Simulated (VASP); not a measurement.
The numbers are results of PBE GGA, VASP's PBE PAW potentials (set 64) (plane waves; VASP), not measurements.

VASP ran on this input.

KPOINTS:
```
Automatic mesh
0
G
 6 6 1
```

**POSCAR**
```
SrTiO3 on KTaO3
1
    3.9050000000     0.0000000000     0.0000000000
    0.0000000000     3.9050000000     0.0000000000
    0.0000000000     0.0000000000    29.0425000000
Ta O K Ti Sr
2 12 2 2 2
Direct
  0.5000000000   0.5000000000   0.2502716817
  0.5000000000   0.5000000000   0.3943772767
  0.0000000000   0.5000000000   0.2393911886
  0.5000000000   0.0000000000   0.2393398433
  0.0000000000   0.5000000000   0.3874411515
  0.5000000000   0.5000000000   0.3132673630
  0.5000000000   0.0000000000   0.3870795266
  0.5000000000   0.5000000000   0.4577210077
  0.5000000000   0.5000000000   0.5580894738
  0.0000000000   0.0000000000   0.5471756035
  0.5000000000   0.5000000000   0.6844149459
  0.0000000000   0.5000000000   0.6162841005
  0.0000000000   0.0000000000   0.6832002462
  0.0000000000   0.5000000000   0.7520999666
  0.0000000000   0.0000000000   0.3202537547
  0.0000000000   0.0000000000   0.4605275869
  0.0000000000   0.5000000000   0.5525870252
  0.0000000000   0.5000000000   0.6861937862
  0.5000000000   0.0000000000   0.6139522390
  0.5000000000   0.0000000000   0.7423652325
```

**INCAR**
```
! general
SYSTEM  = SrTiO3 on KTaO3
PREC    = Normal
ENCUT   = 450
LREAL   = Auto
LASPH   = .TRUE.
SYMPREC = 1E-4

! electronic loop
EDIFF   = 1E-5
NELM    = 100
NELMIN  = 4
ALGO    = Normal
LMAXMIX = 6

! smearing
ISMEAR  = 1
SIGMA   = 0.1

! functional
GGA     = PE

! ions
IBRION  = 2
NSW     = 120
ISIF    = 2
EDIFFG  = -0.03

! output
LWAVE   = .TRUE.
LCHARG  = .FALSE.

! other
LDIPOL  = .TRUE.
IDIPOL  = 3
DIPOL   = 0.5 0.5 0.5
```

POTCAR, in this order: Ta O K_sv Ti Sr_sv (PBE.64 set). Program: vasp_std.

Q: What will the output report for the number of irreducible k-points (NKPTS), largest plane-wave count, number of space-group operations, FFT grid (NGX, NGY, NGZ)?

A: 
```
Property                                       Result
--------------------------------------  -------------
number of irreducible k-points (NKPTS)             16
largest plane-wave count                         9646
number of space-group operations                    4
FFT grid (NGX, NGY, NGZ)                20 × 20 × 160
```

The cell is a stack of two materials on one in-plane lattice.
